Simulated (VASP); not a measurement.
OSZICAR of a VASP run on Cu3Au (L1_2):

### OSZICAR
```
       N       E                     dE             d eps       ncg     rms          rms(c)
DAV:   1     0.353227326830E+03    0.35323E+03   -0.20532E+04  1892   0.275E+03
DAV:   2     0.169154884521E+02   -0.33631E+03   -0.32707E+03  1826   0.446E+02
DAV:   3    -0.160869374647E+02   -0.33002E+02   -0.31362E+02  2242   0.178E+02
DAV:   4    -0.171782176154E+02   -0.10913E+01   -0.10803E+01  2572   0.358E+01
DAV:   5    -0.171928105313E+02   -0.14593E-01   -0.14571E-01  2662   0.328E+00    0.160E+01
DAV:   6    -0.155993863633E+02    0.15934E+01   -0.25868E+01  2076   0.116E+02    0.725E+00
DAV:   7    -0.145627534128E+02    0.10366E+01   -0.67500E+00  2252   0.853E+01    0.522E+00
DAV:   8    -0.145443726013E+02    0.18381E-01   -0.44097E-01  2652   0.883E+00    0.338E+00
DAV:   9    -0.145441123543E+02    0.26025E-03   -0.29920E-01  2802   0.134E+01    0.197E+00
DAV:  10    -0.145160108828E+02    0.28101E-01   -0.13726E-01  2972   0.101E+01    0.168E-01
DAV:  11    -0.145169179906E+02   -0.90711E-03   -0.12300E-02  2556   0.123E+00    0.227E-01
DAV:  12    -0.145167436069E+02    0.17438E-03   -0.35989E-04  2774   0.252E-01    0.795E-02
DAV:  13    -0.145167085341E+02    0.35073E-04   -0.19683E-04  2762   0.164E-01    0.122E-02
DAV:  14    -0.145167085412E+02   -0.71095E-08   -0.13765E-05  2040   0.420E-02    0.715E-03
DAV:  15    -0.145167086619E+02   -0.12068E-06   -0.29056E-07  1614   0.772E-03    0.207E-03
DAV:  16    -0.145167085469E+02    0.11494E-06   -0.20302E-07  1128   0.148E-02    0.689E-04
DAV:  17    -0.145167084890E+02    0.57908E-07   -0.13865E-07  1180   0.357E-03
   1 F= -.17092843E+02 E0= -.17092190E+02  d E =-.196020E-02
```

Question: Which electronic solver shows in the log?

Answer: It is blocked Davidson (ALGO = Normal, or the opening steps of other solvers). The INCAR had ALGO = Normal.

Question: Can the final energy be trusted as converged?

Answer: The calculation finished and met its thresholds. It stopped with EDIFF = 1E-7, NELM = 100 (PBE GGA with D3 dispersion (zero damping), plane waves, VASP's PBE PAW potentials (set 64)).

The compound is Cu3Au in the L1_2 structure. It was relaxed first.
